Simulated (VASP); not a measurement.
These are PBEsol GGA, VASP's PBE PAW potentials (set 64) (plane waves; VASP 6.6.1) values and carry that method's errors.

VASP ran on this input.

**KPOINTS**
```
Regular mesh
0
Gamma
  6 6 6
0 0 0
```

INCAR:
```
EDIFF = 1E-7   ! SCF stop (eV)
ALGO = Normal
NELM = 100   ! most electronic steps
ISMEAR = 0
CSHIFT = 0.1
LASPH = .True.
GGA = PS   ! PBEsol
LREAL = .False.   ! projection in real space or not
PREC = Accurate
LMAXMIX = 4
SIGMA = 0.01   ! width (eV)
LCHARG = .False.
NBANDS = 72
LOPTICS = .True.
NEDOS = 1001   ! DOS grid
LWAVE = .False.
ENCUT = 520   ! plane-wave cut-off (eV)
SYSTEM = CsCaF3
```

**POSCAR**
```
CsCaF3
1
    4.5006041192     0.0000000000     0.0000000000
    0.0000000000     4.5006041192     0.0000000000
    0.0000000000     0.0000000000     4.5006041192
Cs Ca F
1 1 3
Direct
  0.0000000000   0.0000000000   0.0000000000
  0.5000000000   0.5000000000   0.5000000000
  0.0000000000   0.5000000000   0.5000000000
  0.5000000000   0.0000000000   0.5000000000
  0.5000000000   0.5000000000   0.0000000000
```

POTCAR, in this order: Cs_sv Ca_sv F (PBE.64 set). Program: vasp_std.

Output of the run:

File OSZICAR:
```
       N       E                     dE             d eps       ncg     rms          rms(c)
DAV:   1     0.329037722908E+03    0.32904E+03   -0.17659E+04  2880   0.539E+02
DAV:   2    -0.853132727743E+01   -0.33757E+03   -0.31546E+03  3256   0.186E+02
DAV:   3    -0.281845159019E+02   -0.19653E+02   -0.19231E+02  3968   0.425E+01
DAV:   4    -0.288719543302E+02   -0.68744E+00   -0.68459E+00  3472   0.515E+00
DAV:   5    -0.288841016153E+02   -0.12147E-01   -0.12147E-01  3320   0.710E-01    0.928E+00
DAV:   6    -0.264783234953E+02    0.24058E+01   -0.22559E+00  3168   0.887E+00    0.343E+00
DAV:   7    -0.264086539793E+02    0.69670E-01   -0.58029E-01  3368   0.228E+00    0.224E+00
DAV:   8    -0.263502267143E+02    0.58427E-01   -0.12962E-01  3240   0.169E+00    0.736E-01
DAV:   9    -0.263442063513E+02    0.60204E-02   -0.21581E-02  3288   0.633E-01    0.204E-01
DAV:  10    -0.263449128256E+02   -0.70647E-03   -0.24431E-03  3288   0.199E-01    0.550E-02
DAV:  11    -0.263448327943E+02    0.80031E-04   -0.15311E-04  3520   0.478E-02    0.303E-02
DAV:  12    -0.263448332364E+02   -0.44204E-06   -0.36944E-05  3312   0.203E-02    0.531E-03
DAV:  13    -0.263448332965E+02   -0.60177E-07   -0.25115E-06  3488   0.503E-03    0.270E-03
DAV:  14    -0.263448332412E+02    0.55341E-07   -0.28141E-07  3200   0.193E-03
   1 F= -.26344833E+02 E0= -.26344833E+02  d E =-.350049E-13
 imaginary and real dielectric function
```

**OUTCAR**
```
------------------------ aborting loop because EDIFF is reached ----------------------------------------
  FORCE on cell =-STRESS in cart. coord.  units (eV):
  Direction    XX          YY          ZZ          XY          YZ          ZX
  --------------------------------------------------------------------------------------
  Total       -0.0633298     -0.0633298     -0.0633298      0.0000000      0.0000000      0.0000000
  in kB       -1.1130280     -1.1130280     -1.1130280      0.0000000      0.0000000      0.0000000
  external PRESSURE =      -1.1130280 kB  Pullay stress =       0.0000000 kB
  volume of cell :       91.16
      direct lattice vectors                 reciprocal lattice vectors
     4.500604119  0.000000000  0.000000000     0.222192393  0.000000000  0.000000000
     0.000000000  4.500604119  0.000000000     0.000000000  0.222192393  0.000000000
     0.000000000  0.000000000  4.500604119     0.000000000  0.000000000  0.222192393
 POSITION                                       TOTAL-FORCE (eV/Angst)
 -----------------------------------------------------------------------------------
      0.00000      0.00000      0.00000         0.000000      0.000000      0.000000
      2.25030      2.25030      2.25030         0.000000      0.000000      0.000000
      0.00000      2.25030      2.25030         0.000000      0.000000      0.000000
      2.25030      0.00000      2.25030         0.000000      0.000000      0.000000
      2.25030      2.25030      0.00000         0.000000      0.000000      0.000000
 -----------------------------------------------------------------------------------
    total drift:                                0.000000      0.000000      0.000000
  FREE ENERGIE OF THE ION-ELECTRON SYSTEM (eV)
  ---------------------------------------------------
  free  energy   TOTEN  =       -26.3448332412 eV

  energy  without entropy=      -26.3448332412  energy(sigma->0) =      -26.34483324

 plasma frequency squared (from intraband transitions) (eV^2)
  --------------------------------------------------------------------------------------
       0.000      -0.000      -0.000
      -0.000       0.000      -0.000
      -0.000      -0.000       0.000

 plasma frequency squared (from interband transitions, int dw w eps(2)(w)) (eV^2)
  --------------------------------------------------------------------------------------
     386.245       0.000      -0.000       0.000      -0.000      -0.000
      -0.000      -0.000     386.245       0.000       0.000      -0.000
      -0.000       0.000       0.000       0.000     386.245       0.000
```
(Selected blocks of OUTCAR.)

The structure comes from a computed database's CsCaF3 entry (Pm-3m); how it stands against other phases isn't given here. It was relaxed first.
